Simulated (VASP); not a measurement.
KBr (rock salt), at 1.04 of the tabulated volume:

```
CELL_PARAMETERS angstrom
      0.00000     3.34343     3.34343
      3.34343     0.00000     3.34343
      3.34343     3.34343     0.00000
ATOMIC_POSITIONS crystal
  K  0.00000 0.00000 0.00000
  Br 0.50000 0.50000 0.50000
```

The lowest empty band near Γ, direction [100], from PBE with spin-orbit coupling in VASP (PAW); its two spin partners are averaged. The gap over the points computed is 4.17 eV, and the next band on that side lies 3.26 eV away at the edge.

Run with 400 eV cut-off, 8×8×8 Γ-centred mesh, Gaussian smearing of 0.050 eV, potentials K_sv Br.

```csv
distance from the edge in k (1/Å),distance in energy (meV)
0.018,3.2
0.025,6.2
0.035,12.1
0.050,24.5
0.070,47.7
```

**Question.** Fit a parabola, E = ħ²k²/2m* (ħ²/2m0 = 3.810 eV Å²), and predict the row at 0.095 1/Å.

**Answer.** The electron mass is m* = 0.390 m0, and so 88.1 meV. The run gave 86.8 meV, -1.3 meV from the fit: the band rises more slowly than a parabola away from its edge.

Left out are points under 3 meV from the edge, since the levels carry 0.1 meV, and points farther than half the way to the next band.

The compound is KBr in the rock salt structure. The cell was not relaxed at this level.
